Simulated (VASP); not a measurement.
Entries from a set of simulations; values are calculated unless marked as measured.

```xyz
14
Lattice="3.680 0.000 0.000 -1.840 3.187 0.000 0.000 0.000 47.662" Properties=species:S:1:pos:R:3 subject="Interfaces in Pb/SnS2/Pb" method="PBE; plane waves and PAW (Pb, S, Sn) (and 1 further level or step)" program="VASP 6.6.1" settings_of_one_run="PAW datasets (Pb, S, Sn), PAW release PBE 64, 8×8×1 k-mesh, ENCUT 300 eV, ISMEAR -1, SIGMA 0.1 eV" notes="Values taken over the cell’s volume include its vacuum. Spin-orbit coupling is left out, which matters for the heavy elements here. The cell in the plane was kept as given and was not relaxed here." work_function_of_the_clean_slab="3.94 eV" work_function_of_the_lower_face="3.94 eV"
Pb    0.000    0.000    8.053
Pb    0.000    2.125   10.757
Pb    1.840    1.062   13.613
Pb    0.000    0.000   16.381
Pb    0.000    0.000   31.281
Pb    0.000    2.125   34.049
Pb    1.840    1.062   36.904
Pb    0.000    0.000   39.609
S     0.000    2.125   19.147
S     1.840    1.062   22.180
S     0.000    2.125   25.482
S     1.840    1.062   28.515
Sn    0.000    0.000   20.709
Sn    0.000    0.000   26.953
```

Wall times in the study that this comes from, which may hold more runs than are used here (VASP, PBE, SnPb4S2, 14 atoms, cutoff 300 eV), all on 4 MPI ranks of AMD EPYC 7R43 (Zen 3), shared host:

| run | k-mesh | wall time |
| --- | --- | --- |
| relaxation of atoms | 8×8×1 | 8.8 min |
| SCF and DOS | 8×8×1 | 42 s |
| SCF (altered settings) | 4×4×1 | 14 s |

[Lines on the potential files, build, host, timing and source positions are cut from VASP's logs without a mark.]

[Logs are printed without paths, hosts, clocks, repeated set-up lines and the standing remarks that a program may print on its own settings, such as how far it seeks lower states.]

[Hosts, paths, dates, database ids (printed as entryN), source tags and the programs' standing remarks are cut or masked in the printed files.]

[Runs that stopped without an error message from VASP are left out.]

[In band tables of VASP the shares of atoms and orbitals are scaled to a sum of 1 inside the atoms' spheres.]
